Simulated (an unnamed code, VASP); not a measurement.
# Cross-check of Sn4H3 (Sn wire along [110], 16 atoms a period, H-terminated) between VASP and the unnamed code, part 2 of 2

One calculation is typed for both programs; each brings its own data sets. How far apart do they land? The cell is taken from a series of runs on this material, whose earlier steps may have relaxed, scaled, displaced or heated it; both programs get it as it stands.

VASP 6.6.1 and the unnamed code.

So far: The starting structure; the unnamed code: single point, PBE.

## Step 3: VASP: single point, PBE

Level of this step: PBE; plane waves and PAW (Sn_d, H) (VASP).

The same cell, functional, mesh and smearing now go to VASP, with its own data sets.

Lines of VASP's logs that name or quote its potential files are left out.

The input, INCAR:

```
SYSTEM = Sn4H3
PREC = Accurate
ENCUT = 400
EDIFF = 1E-06
NELM = 120
ISMEAR = -1
SIGMA = 0.05
LREAL = .FALSE.
ALGO = Normal
GGA = PE
NBANDS = 140
LORBIT = 11
LWAVE = .FALSE.
LCHARG = .FALSE.
ISIF = 2
LASPH = .TRUE.
GGA_COMPAT = .FALSE.
EFERMI = MIDGAP
KPAR = 4
```

The input, POSCAR:

```
Sn4H3
1.0
   20.4580000000      0.0000000000      0.0000000000
    0.0000000000     19.0620000000      0.0000000000
    0.0000000000      0.0000000000      4.7291760550
Sn H
16 12
Direct
    0.3789088150      0.6225652210      0.0000000000
    0.4610199210      0.7432916530      0.0000000000
    0.4597680580      0.5000000000      0.0000000000
    0.7001334960      0.6205711380      0.0000000000
    0.7813912970      0.5000000000      0.0000000000
    0.2186087030      0.5000000000      0.5000000000
    0.2998665040      0.3794288620      0.5000000000
    0.2998665040      0.6205711380      0.5000000000
    0.5389800790      0.2567083470      0.5000000000
    0.5389800790      0.7432916530      0.5000000000
    0.5402319420      0.5000000000      0.5000000000
    0.6210911850      0.3774347790      0.5000000000
    0.6210911850      0.6225652210      0.5000000000
    0.3789088150      0.3774347790      0.0000000000
    0.4610199210      0.2567083470      0.0000000000
    0.7001334960      0.3794288620      0.0000000000
    0.4115929130      0.8177687870      0.0000000000
    0.7490701340      0.6954511220      0.0000000000
    0.1681551000      0.5000000000      0.2060417930
    0.8318449000      0.5000000000      0.2939582070
    0.2509298660      0.3045488780      0.5000000000
    0.2509298660      0.6954511220      0.5000000000
    0.5884070870      0.1822312130      0.5000000000
    0.5884070870      0.8177687870      0.5000000000
    0.8318449000      0.5000000000      0.7060417930
    0.1681551000      0.5000000000      0.7939582070
    0.4115929130      0.1822312130      0.0000000000
    0.7490701340      0.3045488780      0.0000000000
```

The input, KPOINTS:

```
Automatic mesh
0
Gamma
1 1 17
0 0 0
```

PAW data sets: Sn_d and H (PBE family, release 64).

The run is started by

```
> mpirun -np 4 vasp_std
```

Numbers of over 12 decimals in the logs are rounded to 6 here.

What it wrote:

```text
[banner, memory and clock lines left out]
running    4 mpi-ranks, on    1 nodes
 distrk:  each k-point on    1 cores,    4 groups
 distr:  one band on    1 cores,    1 groups

 POSCAR found type information on POSCAR SnH
 POSCAR found :  2 types and      28 ions
|                                                                             |
|               ----> ADVICE to this user running VASP <----                  |
|                                                                             |
|     You have a (more or less) 'large supercell' and for larger cells it     |
|     might be more efficient to use real-space projection operators.         |
|     Therefore, try LREAL= Auto in the INCAR file.                           |
|     Mind: For very accurate calculation, you might also keep the            |
|     reciprocal projection scheme (i.e. LREAL=.FALSE.).                      |
|                                                                             |

 LDA part: xc-table for (Slater+PW92), standard interpolation
 POSCAR, INCAR and KPOINTS ok, starting setup
 FFT: planning ... GRIDC
 FFT: planning ... GRID_SOFT
 FFT: planning ... GRID
 WAVECAR not read
 entering main loop
       N       E                     dE             d eps       ncg     rms          rms(c)
DAV:   1     0.189366578105E+04    0.18937E+04   -0.99929E+04  3192   0.133E+03
DAV:   2     0.109430401081E+03   -0.17842E+04   -0.17456E+04  2824   0.353E+02
DAV:   3    -0.899933606435E+02   -0.19942E+03   -0.19808E+03  2816   0.156E+02
DAV:   4    -0.100154880667E+03   -0.10162E+02   -0.10125E+02  2896   0.391E+01
DAV:   5    -0.100514474555E+03   -0.35959E+00   -0.35945E+00  3200   0.669E+00    0.137E+01
DAV:   6    -0.974884256917E+02    0.30260E+01   -0.18549E+00  3192   0.669E+00    0.767E+00
DAV:   7    -0.967909864658E+02    0.69744E+00   -0.64320E+00  2832   0.784E+00    0.190E+00
DAV:   8    -0.967395914922E+02    0.51395E-01   -0.10193E+00  2888   0.570E+00    0.942E-01
DAV:   9    -0.967520658277E+02   -0.12474E-01   -0.20857E-01  3088   0.161E+00    0.431E-01
DAV:  10    -0.967495704865E+02    0.24953E-02   -0.22617E-02  3160   0.731E-01    0.209E-01
DAV:  11    -0.967491867993E+02    0.38369E-03   -0.11965E-02  3208   0.481E-01    0.785E-02
DAV:  12    -0.967494341147E+02   -0.24732E-03   -0.25406E-03  3328   0.175E-01    0.580E-02
DAV:  13    -0.967499156649E+02   -0.48155E-03   -0.64607E-04  2792   0.126E-01    0.289E-02
DAV:  14    -0.967506889273E+02   -0.77326E-03   -0.24244E-04  2768   0.608E-02    0.227E-02
[...]
DAV:  19    -0.967529086250E+02   -0.77135E-04   -0.40261E-06  2080   0.553E-03    0.193E-03
DAV:  20    -0.967529784885E+02   -0.69863E-04   -0.34447E-06  1888   0.527E-03    0.970E-04
DAV:  21    -0.967530068844E+02   -0.28396E-04   -0.97048E-07  1912   0.442E-03    0.709E-04
DAV:  22    -0.967530268544E+02   -0.19970E-04   -0.66105E-07  1796   0.271E-03    0.393E-04
DAV:  23    -0.967530345060E+02   -0.76516E-05   -0.22648E-07  1760   0.143E-03    0.486E-04
DAV:  24    -0.967530384039E+02   -0.38979E-05   -0.12667E-07  1680   0.164E-03    0.296E-04
DAV:  25    -0.967530402939E+02   -0.18899E-05   -0.88555E-08  1732   0.111E-03    0.132E-04
DAV:  26    -0.967530408049E+02   -0.51100E-06   -0.34767E-08  1624   0.708E-04
   1 F= -.96753041E+02 E0= -.96753033E+02  d E =-.148673E-04
```

Hardware: 4 MPI ranks of Intel Xeon 6975P-C (Granite Rapids), shared host.

Parts of OUTCAR (step 3):

```text
ion  position               nearest neighbor table
   1  0.379  0.623  0.000-   2 2.85   3 2.86   8 2.86   8 2.86
   2  0.461  0.743  0.000-  17 1.74   1 2.85  10 2.85  10 2.85
   3  0.460  0.500  0.000-   1 2.86  14 2.86  11 2.88  11 2.88
   4  0.700  0.621  0.000-  18 1.74   5 2.84  13 2.86  13 2.86
   5  0.781  0.500  0.000-  20 1.73  25 1.73   4 2.84  16 2.84
   6  0.219  0.500  0.500-  19 1.73  26 1.73   7 2.84   8 2.84
   7  0.300  0.379  0.500-  21 1.74   6 2.84  14 2.86  14 2.86
   8  0.300  0.621  0.500-  22 1.74   6 2.84   1 2.86   1 2.86
   9  0.539  0.257  0.500-  23 1.74  12 2.85  15 2.85  15 2.85
  10  0.539  0.743  0.500-  24 1.74  13 2.85   2 2.85   2 2.85
  11  0.540  0.500  0.500-  12 2.86  13 2.86   3 2.88   3 2.88
  12  0.621  0.377  0.500-   9 2.85  11 2.86  16 2.86  16 2.86
  13  0.621  0.623  0.500-  10 2.85  11 2.86   4 2.86   4 2.86
  14  0.379  0.377  0.000-  15 2.85   3 2.86   7 2.86   7 2.86
  15  0.461  0.257  0.000-  27 1.74  14 2.85   9 2.85   9 2.85
  16  0.700  0.379  0.000-  28 1.74   5 2.84  12 2.86  12 2.86
  17  0.412  0.818  0.000-   2 1.74
  18  0.749  0.695  0.000-   4 1.74
  19  0.168  0.500  0.206-   6 1.73
  20  0.832  0.500  0.294-   5 1.73
  21  0.251  0.305  0.500-   7 1.74
  22  0.251  0.695  0.500-   8 1.74
  23  0.588  0.182  0.500-   9 1.74
  24  0.588  0.818  0.500-  10 1.74
  25  0.832  0.500  0.706-   5 1.73
  26  0.168  0.500  0.794-   6 1.73
  27  0.412  0.182  0.000-  15 1.74
  28  0.749  0.305  0.000-  16 1.74

  LATTYP: Found a simple orthorhombic cell.
 ALAT       =     4.7291760550
 B/A-ratio  =     4.0307232757
 C/A-ratio  =     4.3259121171

 Subroutine GETGRP returns: Found  8 space group operations
 (whereof  4 operations were pure point group operations)

The static configuration has the point symmetry C_2v.
 The point group associated with its full space group is D_2h.

 Found      9 irreducible k-points:

   k-points           NKPTS =      9   k-points in BZ     NKDIM =      9   number of bands    NBANDS=    140

   dimension x,y,z NGX =   140 NGY =  126 NGZ =   32
   dimension x,y,z NGXF=   280 NGYF=  252 NGZF=   64

   ENCUT  =  400.0 eV  29.40 Ry    5.42 a.u.  33.36 31.09  7.71*2*pi/ulx,y,z

   NELECT =     236.0000    total number of electrons

 k-points in reciprocal lattice and weights: Automatic mesh
   0.00000000  0.00000000  0.00000000       0.059
   0.00000000  0.00000000  0.05882353       0.118
   0.00000000  0.00000000  0.11764706       0.118
   0.00000000  0.00000000  0.17647059       0.118
   0.00000000  0.00000000  0.23529412       0.118
   0.00000000  0.00000000  0.29411765       0.118
   0.00000000  0.00000000  0.35294118       0.118
   0.00000000  0.00000000  0.41176471       0.118
   0.00000000  0.00000000  0.47058824       0.118

 average (electrostatic) potential at core
       1-108.3710       2-108.3448       3-108.3812       4-108.3215       5-108.2164
       6-108.2164       7-108.3215       8-108.3215       9-108.3448      10-108.3448
      11-108.3812      12-108.3710      13-108.3710      14-108.3710      15-108.3448
      16-108.3215      17 -38.0260      18 -37.9974      19 -38.0393      20 -38.0393
      21 -37.9974      22 -37.9974      23 -38.0260      24 -38.0260      25 -38.0393
      26 -38.0393      27 -38.0260      28 -37.9974

 E-fermi :  -1.3679

 k-point     1 :       0.0000    0.0000    0.0000
  band No.  band energies     occupation
    ...
    114      -2.5018      2.00000
    115      -2.4754      2.00000
    116      -2.4736      2.00000
    117      -2.0684      2.00000
    118      -1.8182      1.99975
    119      -0.9164      0.00024
    120      -0.7153      0.00000
    121      -0.6888      0.00000
    122      -0.5865      0.00000
    123      -0.3780      0.00000
    ...

 k-point     2 :       0.0000    0.0000    0.0588
  band No.  band energies     occupation
    ...
    114      -2.6289      2.00000
    115      -2.4587      2.00000
    116      -2.3661      2.00000
    117      -2.2454      2.00000
    118      -2.0885      2.00000
    119      -0.6393      0.00000
    120      -0.5193      0.00000
    121      -0.4917      0.00000
    122      -0.3519      0.00000
    123      -0.2361      0.00000
    ...

 k-point     3 :       0.0000    0.0000    0.1176
  band No.  band energies     occupation
    ...
    114      -2.6694      2.00000
    115      -2.4939      2.00000
    116      -2.4895      2.00000
    117      -2.4839      2.00000
    118      -2.3110      2.00000
    119      -0.2341      0.00000
    120      -0.1023      0.00000
    121      -0.0813      0.00000
    122       0.0607      0.00000
    123       0.1147      0.00000
    ...

  Total       -1.1142432     -1.0693318     -0.9572041      0.0000000      0.0000000      0.0000000
  in kB       -0.9679957     -0.9289791     -0.8315684      0.0000000      0.0000000      0.0000000
  external PRESSURE =      -0.9095144 kB  Pullay stress =       0.0000000 kB

  energy-cutoff  :      400.00
  volume of cell :     1844.24
      direct lattice vectors                 reciprocal lattice vectors
    20.458000000  0.000000000  0.000000000     0.048880633  0.000000000  0.000000000
     0.000000000 19.062000000  0.000000000     0.000000000  0.052460392  0.000000000
     0.000000000  0.000000000  4.729176055     0.000000000  0.000000000  0.211453325

 POSITION                                       TOTAL-FORCE (eV/Angst)
 -----------------------------------------------------------------------------------
      7.75172     11.86734      0.00000         0.000700      0.002267     -0.000000
      9.43155     14.16863      0.00000        -0.007907      0.008815     -0.000000
      9.40593      9.53100      0.00000        -0.001868      0.000000     -0.000000
     14.32333     11.82933      0.00000         0.010587      0.008043     -0.000000
     15.98570      9.53100      0.00000         0.019492      0.000000     -0.000000
      4.47230      9.53100      2.36459        -0.019492      0.000000     -0.000000
      6.13467      7.23267      2.36459        -0.010587     -0.008043     -0.000000
      6.13467     11.82933      2.36459        -0.010587      0.008043     -0.000000
     11.02645      4.89337      2.36459         0.007907     -0.008815     -0.000000
     11.02645     14.16863      2.36459         0.007907      0.008815     -0.000000
     11.05207      9.53100      2.36459         0.001868      0.000000     -0.000000
     12.70628      7.19466      2.36459        -0.000700     -0.002267     -0.000000
     12.70628     11.86734      2.36459        -0.000700      0.002267     -0.000000
      7.75172      7.19466      0.00000         0.000700     -0.002267     -0.000000
      9.43155      4.89337      0.00000        -0.007907     -0.008815     -0.000000
     14.32333      7.23267      0.00000         0.010587     -0.008043     -0.000000
      8.42037     15.58831      0.00000         0.007897     -0.012981     -0.000000
     15.32448     13.25669      0.00000        -0.011177     -0.011903     -0.000000
      3.44012      9.53100      0.97441         0.013978      0.000000      0.011730
     17.01788      9.53100      1.39018        -0.013978      0.000000     -0.011730
      5.13352      5.80531      2.36459         0.011177      0.011903     -0.000000
      5.13352     13.25669      2.36459         0.011177     -0.011903     -0.000000
     12.03763      3.47369      2.36459        -0.007897      0.012981     -0.000000
     12.03763     15.58831      2.36459        -0.007897     -0.012981     -0.000000
     17.01788      9.53100      3.33900        -0.013978      0.000000      0.011730
      3.44012      9.53100      3.75477         0.013978      0.000000     -0.011730
      8.42037      3.47369      0.00000         0.007897      0.012981     -0.000000
     15.32448      5.80531      0.00000        -0.011177      0.011903     -0.000000
 -----------------------------------------------------------------------------------
    total drift:                                0.000000      0.000000     -0.000000

  FREE ENERGIE OF THE ION-ELECTRON SYSTEM (eV)
  ---------------------------------------------------
  free  energy   TOTEN  =       -96.7530408049 eV

  energy  without entropy=      -96.7530259376  energy(sigma->0) =      -96.75303337

 total charge
# of ion       s       p       d       tot
------------------------------------------
    1        1.152   1.187   9.961  12.299
    2        1.128   1.254   9.978  12.360
    3        1.159   1.167   9.961  12.287
    4        1.129   1.253   9.977  12.359
    5        1.107   1.342   9.996  12.445
    6        1.107   1.342   9.996  12.445
    7        1.129   1.253   9.977  12.359
    8        1.129   1.253   9.977  12.359
    9        1.128   1.254   9.978  12.360
   10        1.128   1.254   9.978  12.360
   11        1.159   1.167   9.961  12.287
   12        1.152   1.187   9.961  12.299
   13        1.152   1.187   9.961  12.299
   14        1.152   1.187   9.961  12.299
   15        1.128   1.254   9.978  12.360
   16        1.129   1.253   9.977  12.359
   17        0.512   0.008   0.000   0.520
   18        0.512   0.008   0.000   0.521
   19        0.515   0.009   0.000   0.524
   20        0.515   0.009   0.000   0.524
   21        0.512   0.008   0.000   0.521
   22        0.512   0.008   0.000   0.521
   23        0.512   0.008   0.000   0.520
   24        0.512   0.008   0.000   0.520
   25        0.515   0.009   0.000   0.524
   26        0.515   0.009   0.000   0.524
   27        0.512   0.008   0.000   0.520
   28        0.512   0.008   0.000   0.521
--------------------------------------------------
tot         24.323  19.899 159.579 203.801

[... 3 further parts left out ...]
```

## Step 4: Differences

Known differences besides the potentials themselves: the cutoff is 420 eV in the unnamed code and 400 eV in VASP. Total energies have different zeros and are not compared.

Compared:

```tsv
quantity	unnamed code	VASP	difference
gap on the k mesh (eV)	0.901	0.902	-0.001
```

A gap on the mesh is an upper bound, since the band edges may lie between its points.

## Step 5: Results

```json
{
  "difference in gap on the k mesh (single point, PBE)": "-8.6e-4 eV"
}
```

In words: The difference in gap on the k mesh is -8.6e-4 eV (single point, PBE), within the 0.08 eV picked in this series as the mark of a large difference. How closely two codes agree says nothing of how well the functional describes the real material.

[Lines on the potential files, build, host, timing and source positions are cut from VASP's logs without a mark.]

[Logs are printed without paths, hosts, clocks, repeated set-up lines and the standing remarks that a program may print on its own settings, such as how far it seeks lower states.]

[Hosts, paths, dates, database ids (printed as entryN), source tags and the programs' standing remarks are cut or masked in the printed files.]

[VASP runs that did not converge can be left out without a line of their own.]
